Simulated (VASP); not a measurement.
All values below come from r2SCAN meta-GGA, VASP's PBE PAW potentials (set 64) (plane waves; VASP).

A VASP calculation is set up with these files.

### KPOINTS
```
Automatic mesh
0
Gamma
6 6 6
0 0 0
```

INCAR:
```
ISIF=2
LASPH=.TRUE.
SIGMA=0.05   # width (eV)
LWAVE=.FALSE.
PREC=Accurate
LCHARG=.FALSE.
LREAL=.FALSE.
SYSTEM=Sn
ALGO=Normal   # blocked Davidson
LMAXMIX=4   # l cut-off of mixed one-centre charges
ENCUT=400
ISMEAR=0
NELM=100   # most electronic steps
EDIFF=1E-6
METAGGA=R2SCAN
LMIXTAU=.TRUE.
```

File POSCAR:
```
Sn
1
    0.0000000000     3.2445000000     3.2445000000
    3.2445000000     0.0000000000     3.2445000000
    3.2445000000     3.2445000000     0.0000000000
Sn
2
Direct
  0.0000000000   0.0000000000   0.0000000000
  0.2500000000   0.2500000000   0.2500000000
```

POTCAR, in this order: Sn_d (PBE.64 set). Program: vasp_std.

Unless said otherwise, spin-orbit coupling is left out, though it shifts the bands of the heavy elements here.

Q: What does the run give for the energy per atom (σ→0), pressure, band gap (on the k-mesh)?

A: 
```yaml
energy per atom (σ→0): -24.724 eV/atom
band gap (on the k-mesh): none (metal, semimetal or under 0.01 eV)
pressure: 1.69 GPa
```

File OSZICAR:
```
...
DAV:  15    -0.494475415698E+02    0.17899E-04   -0.44238E-05   586   0.689E-02    0.464E-03
DAV:  16    -0.494475799537E+02   -0.38384E-04   -0.20668E-05   576   0.385E-02    0.133E-03
DAV:  17    -0.494475918861E+02   -0.11932E-04   -0.11926E-06   486   0.124E-02    0.147E-03
DAV:  18    -0.494475905496E+02    0.13365E-05   -0.56871E-08   292   0.321E-03    0.130E-03
DAV:  19    -0.494475924063E+02   -0.18567E-05   -0.20215E-07   290   0.478E-03    0.309E-04
DAV:  20    -0.494475903933E+02    0.20130E-05   -0.44205E-08   288   0.287E-03    0.186E-04
DAV:  21    -0.494475905808E+02   -0.18751E-06   -0.58207E-09   288   0.929E-04
   1 F= -.49447591E+02 E0= -.49447411E+02  d E =-.358797E-03
```

The compound is Sn in the diamond structure, grey tin, stable below 13 °C. The cell was not relaxed at this level. The run is one of a series of settings (GGA removed, LMIXTAU = .TRUE., METAGGA = R2SCAN against the base run), some of them coarse on purpose.
